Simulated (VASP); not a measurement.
# Sr3Pb (Pm-3m) in VASP: a series of runs

Sr3Pb is run at these levels: PBEsol; tasks: single point, relaxation of cell and atoms.

Everything below comes from runs of VASP 6.6.1. Logs are shortened: lines on timing, memory, paths and dates and some standing lists are left out, and cuts for length are marked.

### 1 The cell of the first run

Symmetry: Pm-3m, No. 221, cubic system. Conventional cell: a = 5.313 Å, b = 5.313 Å, c = 5.313 Å, α = 90.00°, β = 90.00°, γ = 90.00°. Within 4.9 Å of Pb (site symmetry m-3m) lie 12 Sr at 3.76 Å. Within 4.9 Å of Sr (site symmetry 4/mmm) lie 4 Pb at 3.76 Å and 8 Sr at 3.76 Å.

### 2 Single point, PBEsol

INCAR

```
PREC = Accurate ; ENCUT = 520
EDIFF = 1E-7 ; ISMEAR = -1
SIGMA = 0.05 ; LREAL = False
LASPH = True ; NELM = 100
ALGO = Normal ; ISIF = 2
LWAVE = False ; LCHARG = True
GGA = PS ; LELF = True
LVHAR = True ; NBANDS = 30
```

KPOINTS

```
Automatic mesh
0
Gamma
  4 4 4
```

POSCAR

```
Sr3Pb
1.0
    5.3132993947      0.0000000000      0.0000000000
    0.0000000000      5.3132993947      0.0000000000
    0.0000000000      0.0000000000      5.3132993947
Pb Sr
1 3
Direct
    0.0000000000      0.0000000000      0.0000000000
    0.0000000000      0.5000000000      0.5000000000
    0.5000000000      0.0000000000      0.5000000000
    0.5000000000      0.5000000000      0.0000000000
```

Potentials or basis: VASP PAW PBE potentials, release 64 (Pb_d, Sr_sv).

On the command line:

```bash
> cat potpaw_PBE.64/Pb_d/POTCAR potpaw_PBE.64/Sr_sv/POTCAR > POTCAR
> mpirun -np 1 vasp_std > vasp.out
```

OUTCAR:

```text
PREC = Accurate
   ENCUT = 520
   EDIFF = 1E-7
   ISMEAR = -1
   LREAL = False
   LASPH = True
   NELM = 100
   ISIF = 2
   GGA = PS

 ion  position               nearest neighbor table
   1  0.000  0.000  0.000-   2 3.76   3 3.76   4 3.76   2 3.76   3 3.76   2 3.76   4 3.76   2 3.76
                             3 3.76   4 3.76   3 3.76   4 3.76
   2  0.000  0.500  0.500-   1 3.76   3 3.76   4 3.76   1 3.76   4 3.76   1 3.76   3 3.76   1 3.76
                             3 3.76   4 3.76   4 3.76   3 3.76
   3  0.500  0.000  0.500-   1 3.76   2 3.76   4 3.76   1 3.76   4 3.76   2 3.76   4 3.76   4 3.76
                             1 3.76   2 3.76   1 3.76   2 3.76
   4  0.500  0.500  0.000-   1 3.76   2 3.76   3 3.76   2 3.76   3 3.76   1 3.76   3 3.76   3 3.76
                             1 3.76   2 3.76   2 3.76   1 3.76

  LATTYP: Found a simple cubic cell.
 ALAT       =     5.3132993947

  Lattice vectors:

 A1 = (   5.3132993947,   0.0000000000,   0.0000000000)
 A2 = (   0.0000000000,   5.3132993947,   0.0000000000)
 A3 = (   0.0000000000,   0.0000000000,   5.3132993947)

Analysis of symmetry for initial positions (statically):
=====================================================================
 Subroutine PRICEL returns:
 Original cell was already a primitive cell.

 Routine SETGRP: Setting up the symmetry group for a
 simple cubic supercell.

 Subroutine GETGRP returns: Found 48 space group operations
 (whereof 48 operations were pure point group operations)
 out of a pool of 48 trial point group operations.

The static configuration has the point symmetry O_h .

Analysis of symmetry for dynamics (positions and initial velocities):
=====================================================================
 Subroutine PRICEL returns:
 Original cell was already a primitive cell.

 Routine SETGRP: Setting up the symmetry group for a
 simple cubic supercell.

 Subroutine GETGRP returns: Found 48 space group operations
 (whereof 48 operations were pure point group operations)
 out of a pool of 48 trial point group operations.

The dynamic configuration has the point symmetry O_h .

 Subroutine INISYM returns: Found 48 space group operations
 (whereof 48 operations are pure point group operations),
 and found     1 'primitive' translations

----------------------------------------------------------------------------------------

                                     Primitive cell

  volume of cell :     150.0006

  direct lattice vectors                    reciprocal lattice vectors
     5.313299395  0.000000000  0.000000000     0.188206974  0.000000000  0.000000000
     0.000000000  5.313299395  0.000000000     0.000000000  0.188206974  0.000000000
     0.000000000  0.000000000  5.313299395     0.000000000  0.000000000  0.188206974

  length of vectors
     5.313299395  5.313299395  5.313299395     0.188206974  0.188206974  0.188206974

  position of ions in fractional coordinates (direct lattice)
     0.000000000  0.000000000  0.000000000
     0.000000000  0.500000000  0.500000000
     0.500000000  0.000000000  0.500000000
     0.500000000  0.500000000  0.000000000

  ion indices of the primitive-cell ions
   primitive index   ion index
                 1           1
                 2           2
                 3           3
                 4           4

----------------------------------------------------------------------------------------

 KPOINTS: Automatic mesh

Automatic generation of k-mesh.
 Grid dimensions read from file:
 generate k-points for:    4    4    4

 Generating k-lattice:

  Cartesian coordinates                     Fractional coordinates (reciprocal lattice)
     0.047051743  0.000000000  0.000000000     0.250000000  0.000000000  0.000000000
     0.000000000  0.047051743  0.000000000     0.000000000  0.250000000  0.000000000
     0.000000000  0.000000000  0.047051743     0.000000000  0.000000000  0.250000000

  Length of vectors
     0.047051743  0.047051743  0.047051743

  Shift w.r.t. Gamma in fractional coordinates (k-lattice)
     0.000000000  0.000000000  0.000000000

 Subroutine IBZKPT returns following result:
 ===========================================

 Found     10 irreducible k-points:

 Following reciprocal coordinates:
            Coordinates               Weight
  0.000000  0.000000  0.000000      1.000000
  0.250000  0.000000  0.000000      6.000000
  0.500000  0.000000  0.000000      3.000000
  0.250000  0.250000  0.000000     12.000000
  0.500000  0.250000  0.000000     12.000000
  0.500000  0.500000  0.000000      3.000000
  0.250000  0.250000  0.250000      8.000000
  0.500000  0.250000  0.250000     12.000000
  0.500000  0.500000  0.250000      6.000000
  0.500000  0.500000  0.500000      1.000000
   k-points           NKPTS =     10   k-points in BZ     NKDIM =     10   number of bands    NBANDS=     30
   number of dos      NEDOS =    301   number of ions     NIONS =      4
   total plane-waves  NPLWV =  64000
   dimension x,y,z NGX =    40 NGY =   40 NGZ =   40
   dimension x,y,z NGXF=    80 NGYF=   80 NGZF=   80
   ions per type =               1   3
   NGX,Y,Z   is equivalent  to a cutoff of  12.52, 12.52, 12.52 a.u.
   NGXF,Y,Z  is equivalent  to a cutoff of  25.03, 25.03, 25.03 a.u.
 SYSTEM =  unknown system
   PREC   = accura    normal or accurate (medium, high low for compatibility)
   ISTART =      0    job   : 0-new  1-cont  2-samecut
   ICHARG =      2    charge: 1-file 2-atom 10-const
   ISPIN  =      1    spin polarized calculation?
   LNONCOLLINEAR =      F non collinear calculations
   LSORBIT =      F    spin-orbit coupling
   LASPH  =      T    aspherical Exc in radial PAW
   ENCUT  =  520.0 eV  38.22 Ry    6.18 a.u.   9.88  9.88  9.88*2*pi/ulx,y,z
   NELM   =    100;   NELMIN=  2; NELMDL= -5     # of ELM steps
   EDIFF  = 0.1E-06   stopping-criterion for ELM
   LREAL  =      F    real-space projection
   EDIFFG = 0.1E-05   stopping-criterion for IOM
   NSW    =      0    number of steps for IOM
   IBRION =     -1    ionic relax: 0-MD 1-quasi-New 2-CG
   NFREE  =      0    steps in history (QN), initial steepest desc. (CG)
   ISIF   =      2    stress and relaxation
   ISYM   =      2    0-nonsym 1-usesym 2-fastsym
   POTIM  = 0.5000    time-step for ionic-motion
   TEBEG  =    0.0;   TEEND  =   0.0 temperature during run
   PSTRESS=    0.0 pullay stress
   NELECT =      44.0000    total number of electrons
   NUPDOWN=      -1.0000    fix difference up-down
   EMIN   =  10.00;   EMAX   =-10.00  energy-range for DOS
   EFERMI =   0.00;   METHOD = LEGACY
   ISMEAR =    -1;   SIGMA  =   0.05  broadening in eV -4-tet -1-fermi 0-gaus
   EFERMI_NEDOS =   21; number of points for ismear=-14 and -15
   IALGO  =     38    algorithm
   IMIX   =      4    mixing-type and parameters
     AMIX     =   0.40;   BMIX     =  1.00
     AMIX_MAG =   1.60;   BMIX_MAG =  1.00
  volume/ion in A,a.u.               =      37.50       253.06
  Fermi-wavevector in a.u.,A,eV,Ry     =   1.087748  2.055545 16.098341  1.183195
  Thomas-Fermi vector in A             =   2.223914
   LORBIT       =      0    0 simple, 1 ext, 2 COOP (PROOUT), +10 PAW based schemes
   GGA     = PS    functional components
   LHFCALC =     F    Hartree Fock is set to
   AEXX    =    0.0000 exact exchange contribution
   IVDW    =     0    specifies the selected vdW correction
   LEPSILON=     F    determine dielectric tensor
   LRPA    =     F    only Hartree local field effects (RPA)
 non-spin polarized calculation
  energy-cutoff  :      520.00
  volume of cell :      150.00
 maximum number of plane-waves:      4076
 NGX is ok and might be reduce to    40
   NGX = 19   NGY = 19   NGZ = 19

 number of electron      44.0000005 magnetization

 Free energy of the ion-electron system (eV)
  ---------------------------------------------------
  ext. energy  EPLUGINS =         0.00000000
  ---------------------------------------------------
  free energy    TOTEN  =       -10.87407582 eV

  energy without entropy =      -10.86446610  energy(sigma->0) =      -10.86927096

 E-fermi :   3.3302     XC(G=0):  -8.8416

 val. band max:        3.1931320512   @ k =   0.5000   0.2500   0.2500
 cond. band min:       3.3577975984   @ k =   0.0000   0.0000   0.0000
 fundamental gap:      0.1646655472
 Fermi energy:         3.3301708555

 k-point     1 :       0.0000    0.0000    0.0000
  band No.  band energies     occupation
      1     -32.6627      2.00000
      2     -32.5866      2.00000
      3     -32.5866      2.00000
      4     -14.9149      2.00000
      5     -14.9149      2.00000
      6     -14.9149      2.00000
[... 22 lines left out ...]
     29       7.2512      0.00000
     30       7.2512      0.00000

 k-point     2 :       0.2500    0.0000    0.0000
  band No.  band energies     occupation
      1     -32.6530      2.00000
      2     -32.5963      2.00000
      3     -32.5865      2.00000
      4     -14.8802      2.00000
      5     -14.8802      2.00000
      6     -14.8590      2.00000
[... 22 lines left out ...]
     29       6.7070      0.00000
     30       7.3149      0.00000

 k-point     3 :       0.5000    0.0000    0.0000
  band No.  band energies     occupation
      1     -32.6373      2.00000
      2     -32.6120      2.00000
      3     -32.5864      2.00000
      4     -14.8336      2.00000
      5     -14.8336      2.00000
      6     -14.7276      2.00000
[... 22 lines left out ...]
     29       6.1716      0.00000
     30       6.5506      0.00000

 k-point     4 :       0.2500    0.2500    0.0000
  band No.  band energies     occupation
      1     -32.6444      2.00000
      2     -32.5992      2.00000
      3     -32.5920      2.00000
      4     -14.9064      2.00000
      5     -14.8424      2.00000
      6     -14.7728      2.00000
[... 22 lines left out ...]
     29       6.4078      0.00000
     30       6.6015      0.00000

 k-point     5 :       0.5000    0.2500    0.0000
  band No.  band energies     occupation
      1     -32.6298      2.00000
      2     -32.6118      2.00000
      3     -32.5938      2.00000
      4     -14.8660      2.00000
      5     -14.8240      2.00000
      6     -14.7878      2.00000
[... 22 lines left out ...]
     29       5.9141      0.00000
     30       6.0538      0.00000

 k-point     6 :       0.5000    0.5000    0.0000
  band No.  band energies     occupation
      1     -32.6118      2.00000
      2     -32.6117      2.00000
      3     -32.6117      2.00000
      4     -14.8913      2.00000
      5     -14.8815      2.00000
      6     -14.6798      2.00000
[... 22 lines left out ...]
     29       6.3059      0.00000
     30       6.7068      0.00000

 k-point     7 :       0.2500    0.2500    0.2500
  band No.  band energies     occupation
      1     -32.6372      2.00000
      2     -32.5991      2.00000
      3     -32.5991      2.00000
      4     -14.9590      2.00000
      5     -14.7877      2.00000
      6     -14.7877      2.00000
[... 22 lines left out ...]
     29       6.9839      0.00000
     30       7.1271      0.00000

 k-point     8 :       0.5000    0.2500    0.2500
  band No.  band energies     occupation
      1     -32.6244      2.00000
      2     -32.6117      2.00000
      3     -32.5990      2.00000
      4     -14.9621      2.00000
      5     -14.8309      2.00000
      6     -14.8042      2.00000
[... 22 lines left out ...]
     29       6.5230      0.00000
     30       6.8758      0.00000

 k-point     9 :       0.5000    0.5000    0.2500
  band No.  band energies     occupation
      1     -32.6116      2.00000
      2     -32.6116      2.00000
      3     -32.6116      2.00000
      4     -15.0087      2.00000
      5     -14.8769      2.00000
      6     -14.8144      2.00000
[... 22 lines left out ...]
     29       6.3514      0.00000
     30       6.5151      0.00000

 k-point    10 :       0.5000    0.5000    0.5000
  band No.  band energies     occupation
      1     -32.6115      2.00000
      2     -32.6115      2.00000
      3     -32.6115      2.00000
      4     -15.0818      2.00000
      5     -14.8723      2.00000
      6     -14.8723      2.00000
[... 22 lines left out ...]
     29       6.0789      0.00000
     30       6.8439      0.00000

------------------------ aborting loop because EDIFF is reached ----------------------------------------

  FORCE on cell =-STRESS in cart. coord.  units (eV):
  Direction    XX          YY          ZZ          XY          YZ          ZX
  --------------------------------------------------------------------------------------
  -------------------------------------------------------------------------------------
  Total        0.0648258      0.0648258      0.0648258     -0.0000000      0.0000000     -0.0000000
  in kB        0.6924137      0.6924137      0.6924137     -0.0000000      0.0000000     -0.0000000
  external PRESSURE =       0.6924137 kB  Pullay stress =       0.0000000 kB

 VOLUME and BASIS-vectors are now :
 -----------------------------------------------------------------------------
  energy-cutoff  :      520.00
  volume of cell :      150.00
      direct lattice vectors                 reciprocal lattice vectors
     5.313299395  0.000000000  0.000000000     0.188206974  0.000000000  0.000000000
     0.000000000  5.313299395  0.000000000     0.000000000  0.188206974  0.000000000
     0.000000000  0.000000000  5.313299395     0.000000000  0.000000000  0.188206974

 POSITION                                       TOTAL-FORCE (eV/Angst)
 -----------------------------------------------------------------------------------
      0.00000      0.00000      0.00000         0.000000      0.000000      0.000000
      0.00000      2.65665      2.65665         0.000000      0.000000      0.000000
      2.65665      0.00000      2.65665         0.000000      0.000000      0.000000
      2.65665      2.65665      0.00000         0.000000      0.000000      0.000000
 -----------------------------------------------------------------------------------
    total drift:                                0.000000     -0.000000     -0.000000

  FREE ENERGIE OF THE ION-ELECTRON SYSTEM (eV)
  ---------------------------------------------------
  free  energy   TOTEN  =       -10.8740758246 eV

  energy  without entropy=      -10.8644660974  energy(sigma->0) =      -10.86927096
```

It took 35 s on 1 thread of Intel Xeon Platinum 8124M at 3.00GHz (Skylake/Cascade Lake), shared host; peak memory 0.26 GiB.

What came out:

| Quantity | Value |
| --- | --- |
| Free energy | -10.8741 eV |
| Pressure | 0.1 GPa |
| Band gap on the k mesh | zero (band 22 reaches 3.36 eV, above the bottom of band 23 at 2.74 eV) |

Caveat: the PAW data sets were made with another functional, which shifts forces and pressure a little; spin-orbit coupling is left out, which moves the levels of the heavy elements.

### 3 Relaxation of cell and atoms, PBEsol

INCAR

```
PREC = Accurate
ENCUT = 600
EDIFF = 1E-6
ISMEAR = -1
SIGMA = 0.05
LREAL = False
LASPH = True
NELM = 100
ALGO = Normal
ISIF = 3
LWAVE = False
LCHARG = False
GGA = PS
IBRION = 2
NSW = 50
EDIFFG = -0.02
```

KPOINTS is that of step 2.

POSCAR is that of step 2.

Potentials or basis: VASP PAW PBE potentials, release 64 (Pb_d, Sr_sv).

On the command line:

```bash
> cat potpaw_PBE.64/Pb_d/POTCAR potpaw_PBE.64/Sr_sv/POTCAR > POTCAR
> mpirun -np 1 vasp_std > vasp.out
```

It took 52 s on 1 thread of Intel Xeon Platinum 8124M at 3.00GHz (Skylake/Cascade Lake), shared host; peak memory 0.29 GiB.

The run converged. Its results:

| Item | Value |
| --- | --- |
| Free energy | -10.8739 eV |
| Relaxed volume | 37.61 Å³/atom |
| Relaxed cell | a = 5.318 Å, b = 5.318 Å, c = 5.318 Å, α = 90.00°, β = 90.00°, γ = 90.00° |
| Space group after relaxing (to 0.05 Å) | Pm-3m (No. 221) |
| Energy gained by relaxing | 0.0 meV/atom |
| Ionic steps | 2 |
| Pressure after relaxing | 0.0 GPa |
| Band gap on the k mesh | zero (band 22 reaches 3.35 eV, above the bottom of band 23 at 2.72 eV) |

The path:
| step | energy change (eV) | largest force (eV/Å) | pressure (GPa) | volume (Å³) |
| --- | --- | --- | --- | --- |
| 1 | 0.0000 | 0.0000 | 0.09 | 150.00 |
| 2 | -0.0001 | 0.0000 | 0.02 | 150.44 |

Final structure:
```cif
data_structure
_symmetry_space_group_name_H-M 'P 1'
_symmetry_Int_Tables_number 1
_cell_length_a 5.3185
_cell_length_b 5.3185
_cell_length_c 5.3185
_cell_angle_alpha 90.000
_cell_angle_beta 90.000
_cell_angle_gamma 90.000
_cell_volume 150.44
loop_
_atom_site_label
_atom_site_type_symbol
_atom_site_fract_x
_atom_site_fract_y
_atom_site_fract_z
_atom_site_occupancy
Pb1 Pb 0.00000 0.00000 0.00000 1
Sr1 Sr 0.00000 0.50000 0.50000 1
Sr2 Sr 0.50000 0.00000 0.50000 1
Sr3 Sr 0.50000 0.50000 0.00000 1
```

Levels at points of the mesh, in eV from the Fermi level:
```
           k point  band 19  band 20  band 21  band 22  band 23  band 24  band 25  band 26
(0.00, 0.00, 0.00)    -2.23     0.03     0.03     0.03     0.03     0.03     0.74     0.74
(0.50, 0.00, 0.00)    -3.01    -0.65    -0.65    -0.54     0.92     1.15     1.21     1.88
(0.50, 0.50, 0.00)    -2.13    -2.13    -0.86    -0.55     1.23     1.26     1.26     2.16
(0.50, 0.50, 0.50)    -0.99    -0.99    -0.99    -0.59    -0.59    -0.59     1.12     2.68
```

Caveat: the PAW data sets were made with another functional, which shifts forces and pressure a little; spin-orbit coupling is left out, which moves the levels of the heavy elements.
